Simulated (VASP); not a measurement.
Computed with PBE GGA, VASP's PBE PAW potentials (set 64) (plane waves; VASP).

Input for VASP

**INCAR**
```
SYSTEM  =  P
PREC  =  Accurate; ENCUT  =  400; LREAL  =  .FALSE.
LASPH  =  .TRUE.
EDIFF  =  1E-8; NELM  =  100; ALGO  =  Normal
ISMEAR  =  0; SIGMA  =  0.01
GGA  =  PE
IBRION  =  8; NSW  =  1
LWAVE  =  .FALSE.; LCHARG  =  .FALSE.
LEPSILON  =  .TRUE.
```

### KPOINTS
```
kpoints
0
gamma
12 12 9
0 0 0
```

POSCAR:
```
P
1.0
  1.6576545499  -5.5697358439   0.0000000000
  1.6576545499   5.5697358439   0.0000000000
  0.0000000000   0.0000000000   4.5456535202
P
4
direct
  0.0950316668   0.9049683332   0.9137346582
  0.4049683332   0.5950316668   0.4137346582
  0.5950316668   0.4049683332   0.5862653418
  0.9049683332   0.0950316668   0.0862653418
```

POTCAR, in this order: P (PBE.64 set). Program: vasp_std.

The run wrote:

OSZICAR:
```
...
RMM:   5    -0.286961653453E+01   -0.35793E-01   -0.52775E-03 10243   0.505E-01    0.376E-02
RMM:   6    -0.287234154368E+01   -0.27250E-02   -0.23915E-04 10634   0.952E-02    0.286E-02
RMM:   7    -0.287300642063E+01   -0.66488E-03   -0.31488E-05 10485   0.392E-02    0.627E-03
RMM:   8    -0.287436386910E+01   -0.13574E-02   -0.47979E-06 10690   0.124E-02    0.158E-03
RMM:   9    -0.287436003089E+01    0.38382E-05    0.18834E-07 10844   0.386E-03    0.286E-04
RMM:  10    -0.287434844145E+01    0.11589E-04    0.20623E-07 11048   0.909E-04    0.207E-04
RMM:  11    -0.287434718153E+01    0.12599E-05   -0.10587E-06 10597   0.443E-04    0.857E-05
RMM:  12    -0.287435149857E+01   -0.43170E-05    0.31500E-07  9283   0.307E-04    0.777E-06
 Linear response to external field, progress :
  Direction:   2
       N       E                     dE             d eps       ncg     rms          rms(c)
RMM:   1    -0.178780909477E+01   -0.17878E+01   -0.83140E+00 11566   0.605E+00
RMM:   2    -0.189140836453E+01   -0.10360E+00   -0.53664E-02 10008   0.126E+00    0.265E+00
RMM:   3    -0.139806507222E+01    0.49334E+00   -0.12770E+00 10269   0.354E+00    0.910E-01
RMM:   4    -0.141196170460E+01   -0.13897E-01   -0.31105E-01 10915   0.172E+00    0.494E-01
RMM:   5    -0.144210882184E+01   -0.30147E-01   -0.23608E-02  9729   0.767E-01    0.184E-01
RMM:   6    -0.145513327137E+01   -0.13024E-01   -0.60387E-03 10245   0.314E-01    0.905E-02
RMM:   7    -0.146087838042E+01   -0.57451E-02   -0.38621E-04 10432   0.119E-01    0.231E-02
RMM:   8    -0.146134890586E+01   -0.47053E-03   -0.63592E-05 10569   0.352E-02    0.166E-02
RMM:   9    -0.146172208974E+01   -0.37318E-03    0.47281E-06 10611   0.178E-02    0.214E-03
RMM:  10    -0.146166420749E+01    0.57882E-04   -0.17021E-06 10957   0.510E-03    0.171E-03
RMM:  11    -0.146169771282E+01   -0.33505E-04    0.56100E-06 10660   0.192E-03    0.744E-04
RMM:  12    -0.146168097911E+01    0.16734E-04    0.21697E-06 10817   0.997E-04    0.107E-04
RMM:  13    -0.146168235649E+01   -0.13774E-05   -0.13261E-06 11262   0.501E-04    0.137E-04
RMM:  14    -0.146168339972E+01   -0.10432E-05   -0.16241E-06  9183   0.240E-04    0.504E-05
RMM:  15    -0.146168365073E+01   -0.25101E-06   -0.66039E-07  7835   0.172E-04    0.708E-06
 Linear response to external field, progress :
  Direction:   3
       N       E                     dE             d eps       ncg     rms          rms(c)
RMM:   1    -0.678230000300E+01   -0.67823E+01   -0.53772E+01 11556   0.664E+00
RMM:   2    -0.134498147930E+02   -0.66675E+01    0.13983E-01 10002   0.140E+00    0.396E+00
RMM:   3    -0.132692988937E+02    0.18052E+00   -0.35214E-01 10005   0.272E+00    0.205E+00
RMM:   4    -0.134747144992E+02   -0.20542E+00   -0.21724E-01 10123   0.240E+00    0.429E-01
RMM:   5    -0.135377695173E+02   -0.63055E-01   -0.90196E-03 10199   0.673E-01    0.176E-01
RMM:   6    -0.135657273122E+02   -0.27958E-01   -0.74765E-04 10328   0.203E-01    0.543E-02
RMM:   7    -0.135689745214E+02   -0.32472E-02    0.43581E-04 10595   0.625E-02    0.232E-02
RMM:   8    -0.135713287371E+02   -0.23542E-02   -0.32934E-05 10044   0.294E-02    0.297E-03
RMM:   9    -0.135718478600E+02   -0.51912E-03   -0.68157E-05 10919   0.829E-03    0.150E-03
RMM:  10    -0.135718243102E+02    0.23550E-04    0.16631E-06 10860   0.238E-03    0.498E-04
RMM:  11    -0.135718477780E+02   -0.23468E-04    0.13921E-05 11143   0.830E-04    0.270E-04
RMM:  12    -0.135718429495E+02    0.48286E-05    0.90834E-08 10329   0.481E-04    0.385E-05
RMM:  13    -0.135718441814E+02   -0.12319E-05   -0.19489E-07  8195   0.253E-04    0.156E-05
RMM:  14    -0.135718445144E+02   -0.33298E-06   -0.33988E-07  5957   0.225E-04    0.774E-06
 Linear response DOF=           3
 Linear response progress:
  Degree of freedom:   1/  3
       N       E                     dE             d eps       ncg     rms          rms(c)
RMM:   1    -0.461664956961E-01   -0.46166E-01    0.14785E-02 44400   0.160E+00
RMM:   2    -0.431290252190E-01    0.30375E-02   -0.28083E-03 30026   0.365E-01    0.135E-01
RMM:   3    -0.432885176161E-01   -0.15949E-03   -0.20560E-04 31745   0.836E-02    0.741E-02
RMM:   4    -0.435240413191E-01   -0.23552E-03   -0.11936E-04 31136   0.564E-02    0.130E-02
RMM:   5    -0.434717422128E-01    0.52299E-04   -0.65412E-06 32084   0.172E-02    0.368E-03
RMM:   6    -0.434752119758E-01   -0.34698E-05    0.11415E-07 32735   0.330E-03    0.269E-03
RMM:   7    -0.434835331242E-01   -0.83211E-05   -0.19813E-07 32358   0.191E-03    0.257E-04
RMM:   8    -0.434813397540E-01    0.21934E-05    0.32281E-08 33518   0.514E-04    0.141E-04
RMM:   9    -0.434808897701E-01    0.44998E-06   -0.64903E-09 33570   0.215E-04    0.406E-05
RMM:  10    -0.434809633662E-01   -0.73596E-07   -0.49460E-08 34763   0.838E-05    0.143E-05
RMM:  11    -0.434808917005E-01    0.71666E-07   -0.14278E-08 33676   0.620E-05    0.257E-06
RMM:  12    -0.434808972258E-01   -0.55253E-08   -0.44389E-08 36029   0.448E-05    0.161E-06
 Linear response progress:
  Degree of freedom:   2/  3
       N       E                     dE             d eps       ncg     rms          rms(c)
RMM:   1    -0.609598864160E-01   -0.60960E-01    0.43279E-03 23936   0.167E+00
RMM:   2    -0.557324220749E-01    0.52275E-02   -0.41453E-03 16027   0.410E-01    0.148E-01
RMM:   3    -0.556255690275E-01    0.10685E-03   -0.52954E-04 17056   0.107E-01    0.843E-02
RMM:   4    -0.556397598838E-01   -0.14191E-04   -0.12624E-04 17219   0.476E-02    0.305E-02
RMM:   5    -0.556648839551E-01   -0.25124E-04   -0.18059E-05 16831   0.176E-02    0.535E-03
RMM:   6    -0.556707601918E-01   -0.58762E-05   -0.52567E-07 17871   0.406E-03    0.216E-03
RMM:   7    -0.556741349489E-01   -0.33748E-05    0.13877E-06 17473   0.183E-03    0.424E-04
RMM:   8    -0.556749382999E-01   -0.80335E-06    0.20527E-08 18227   0.556E-04    0.147E-04
RMM:   9    -0.556748509641E-01    0.87336E-07   -0.12922E-07 18180   0.219E-04    0.430E-05
RMM:  10    -0.556748335599E-01    0.17404E-07   -0.32270E-08 18412   0.996E-05    0.172E-05
RMM:  11    -0.556748773056E-01   -0.43746E-07   -0.77840E-08 18523   0.544E-05    0.595E-06
RMM:  12    -0.556749061253E-01   -0.28820E-07   -0.25132E-08 19321   0.329E-05    0.199E-06
RMM:  13    -0.556749034243E-01    0.27010E-08    0.48155E-09 17899   0.265E-05    0.587E-07
 Linear response progress:
  Degree of freedom:   3/  3
       N       E                     dE             d eps       ncg     rms          rms(c)
RMM:   1    -0.591772891399E-01   -0.59177E-01   -0.18703E-03 25817   0.171E+00
RMM:   2    -0.515315245633E-01    0.76458E-02   -0.43312E-03 16052   0.447E-01    0.163E-01
RMM:   3    -0.515179624885E-01    0.13562E-04   -0.22844E-04 17038   0.935E-02    0.893E-02
RMM:   4    -0.515637820609E-01   -0.45820E-04   -0.74060E-05 16992   0.486E-02    0.191E-02
RMM:   5    -0.515699898941E-01   -0.62078E-05   -0.79190E-06 17358   0.139E-02    0.445E-03
RMM:   6    -0.515674223367E-01    0.25676E-05   -0.59258E-07 17849   0.341E-03    0.220E-03
RMM:   7    -0.515687378692E-01   -0.13155E-05    0.16751E-07 17802   0.189E-03    0.435E-04
RMM:   8    -0.515694457052E-01   -0.70784E-06    0.11044E-08 18117   0.532E-04    0.210E-04
RMM:   9    -0.515697252587E-01   -0.27955E-06   -0.21483E-08 17940   0.263E-04    0.459E-05
RMM:  10    -0.515697084796E-01    0.16779E-07   -0.21405E-08 18608   0.110E-04    0.179E-05
RMM:  11    -0.515697162511E-01   -0.77715E-08   -0.17253E-08 18396   0.630E-05    0.887E-06
 Linear response finished
```

### OUTCAR
```
------------------------ aborting loop because EDIFF is reached ----------------------------------------

 HEAD OF MICROSCOPIC STATIC DIELECTRIC TENSOR (INDEPENDENT PARTICLE, excluding Hartree and local field effects)
 ------------------------------------------------------
          13.183986     0.000000     0.000000
           0.000000     9.162561    -0.000000
           0.000000     0.000000    59.173488
 ------------------------------------------------------

 MACROSCOPIC STATIC DIELECTRIC TENSOR (including local field effects in DFT)
 ------------------------------------------------------
          12.346282     0.000000     0.000000
           0.000000     6.814223     0.000000
           0.000000     0.000000    57.555749
 ------------------------------------------------------

 PIEZOELECTRIC TENSOR (including local field effects)  for field in x, y, z        (e  Angst)
          XX          YY          ZZ          XY          YZ          ZX
  --------------------------------------------------------------------------------
  x     0.00000     0.00000     0.00000     0.00000     0.00000     0.00000
  y     0.00000     0.00000     0.00000     0.00000     0.00000     0.00000
  z     0.00000     0.00000     0.00000     0.00000     0.00000     0.00000

 PIEZOELECTRIC TENSOR (including local field effects)  for field in x, y, z        (C/m^2)
          XX          YY          ZZ          XY          YZ          ZX
  --------------------------------------------------------------------------------
  x     0.00000     0.00000     0.00000     0.00000     0.00000     0.00000
  y     0.00000     0.00000     0.00000     0.00000     0.00000     0.00000
  z     0.00000     0.00000     0.00000     0.00000     0.00000     0.00000

 BORN EFFECTIVE CHARGES (including local field effects) (in |e|, cummulative output)
 ---------------------------------------------------------------------------------
 ion    1
    1     0.00000     0.00000     0.00000
    2     0.00000     0.00000    -0.13551
    3     0.00000    -1.49077     0.00000
 ion    2
    1     0.00000     0.00000     0.00000
    2     0.00000     0.00000     0.13551
    3     0.00000     1.49077     0.00000
 ion    3
    1     0.00000     0.00000     0.00000
    2     0.00000     0.00000     0.13551
    3     0.00000     1.49077     0.00000
 ion    4
    1     0.00000     0.00000     0.00000
    2     0.00000     0.00000    -0.13551
    3     0.00000    -1.49077     0.00000

   1 f  =   13.686898 THz    85.997314 2PiTHz  456.545764 cm-1    56.604435 meV
             X         Y         Z           dx          dy          dz
      1.657655  4.511133  4.153521    -0.000000   -0.000076    0.500000
      1.657655  1.058603  1.880694     0.000000   -0.000076   -0.500000
      1.657655 -1.058603  2.664959     0.000000   -0.000076   -0.500000
      1.657655 -4.511133  0.392132    -0.000000   -0.000076    0.500000

   2 f  =   13.516417 THz    84.926156 2PiTHz  450.859156 cm-1    55.899386 meV
             X         Y         Z           dx          dy          dz
      1.657655  4.511133  4.153521    -0.000000    0.182088    0.465665
      1.657655  1.058603  1.880694     0.000000   -0.182088    0.465665
      1.657655 -1.058603  2.664959     0.000000    0.182088   -0.465665
      1.657655 -4.511133  0.392132    -0.000000   -0.182088   -0.465665

   3 f  =   12.754681 THz    80.140023 2PiTHz  425.450357 cm-1    52.749098 meV
             X         Y         Z           dx          dy          dz
      1.657655  4.511133  4.153521    -0.000000    0.499507   -0.022205
      1.657655  1.058603  1.880694    -0.000000    0.499507    0.022205
      1.657655 -1.058603  2.664959     0.000000   -0.499507   -0.022205
      1.657655 -4.511133  0.392132     0.000000   -0.499507    0.022205

   4 f  =   12.597140 THz    79.150167 2PiTHz  420.195372 cm-1    52.097563 meV
             X         Y         Z           dx          dy          dz
      1.657655  4.511133  4.153521    -0.500000   -0.000000    0.000000
      1.657655  1.058603  1.880694    -0.500000   -0.000000   -0.000000
      1.657655 -1.058603  2.664959     0.500000    0.000000   -0.000000
      1.657655 -4.511133  0.392132     0.500000    0.000000   -0.000000

   5 f  =   12.329489 THz    77.468466 2PiTHz  411.267493 cm-1    50.990647 meV
             X         Y         Z           dx          dy          dz
      1.657655  4.511133  4.153521    -0.500000   -0.000000   -0.000000
      1.657655  1.058603  1.880694     0.500000   -0.000000   -0.000000
      1.657655 -1.058603  2.664959     0.500000    0.000000    0.000000
      1.657655 -4.511133  0.392132    -0.500000    0.000000   -0.000000

   6 f  =   10.276838 THz    64.571280 2PiTHz  342.798428 cm-1    42.501569 meV
             X         Y         Z           dx          dy          dz
      1.657655  4.511133  4.153521    -0.000000    0.465665   -0.182088
      1.657655  1.058603  1.880694     0.000000   -0.465665   -0.182088
      1.657655 -1.058603  2.664959    -0.000000    0.465665    0.182088
      1.657655 -4.511133  0.392132    -0.000000   -0.465665    0.182088

   7 f  =    6.724219 THz    42.249511 2PiTHz  224.295786 cm-1    27.809121 meV
             X         Y         Z           dx          dy          dz
      1.657655  4.511133  4.153521    -0.000000    0.022205    0.499507
      1.657655  1.058603  1.880694     0.000000    0.022205   -0.499507
      1.657655 -1.058603  2.664959    -0.000000   -0.022205    0.499507
      1.657655 -4.511133  0.392132     0.000000   -0.022205   -0.499507

   8 f  =    5.623643 THz    35.334389 2PiTHz  187.584526 cm-1    23.257507 meV
             X         Y         Z           dx          dy          dz
      1.657655  4.511133  4.153521     0.500000    0.000000    0.000000
      1.657655  1.058603  1.880694    -0.500000    0.000000   -0.000000
      1.657655 -1.058603  2.664959     0.500000    0.000000    0.000000
      1.657655 -4.511133  0.392132    -0.500000    0.000000    0.000000

   9 f  =    3.845733 THz    24.163454 2PiTHz  128.279852 cm-1    15.904667 meV
             X         Y         Z           dx          dy          dz
      1.657655  4.511133  4.153521     0.000000    0.499997    0.001639
      1.657655  1.058603  1.880694    -0.000000   -0.499997    0.001639
      1.657655 -1.058603  2.664959    -0.000000   -0.499997    0.001639
...
```
(Selected blocks of OUTCAR.)

The dielectric response is not converged in the k-mesh: the PBE gap is only 0.13 eV and lies at a point of the mesh, which gets too much weight. Don't take the zz component of about 58 as the dielectric constant of black phosphorus; the Born charges can suffer from the same fault. Without a dispersion term in the relaxation, distances and binding between the weakly bound layers, chains or molecules are unreliable, and so is what depends on them.

The compound is P in the black structure. It was relaxed first, which changed the volume by +10 %.
